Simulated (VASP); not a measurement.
A 63-atom supercell of BN (zinc blende) holds O on the N site with a neighbouring B vacancy in charge state +1. It is relaxed twice, with the total moment held at 1 and at 3 μB. These are PBE GGA, VASP's PBE PAW potentials (set 64) (plane waves; VASP 6.6.1) values and carry that method's errors. Run with PREC = Normal, LREAL = Auto, ISYM = 0, NELECT = 253.0, EDIFF = 1E-5, 400 eV cut-off, 1×1×1 Γ-centred mesh, Gaussian smearing of 0.050 eV, potentials B N O.

The cell is charged, with a uniform compensating background. The supercell is sampled at Γ alone, which is coarse: total energies, pressure and levels can be off, energies of defects by several tenths of an eV.

Which spin state lies lower, and by how much?

The state with 1 μB lies lower, by 0.21 eV.

The cell is a supercell with a defect, built from BN (zinc blende).
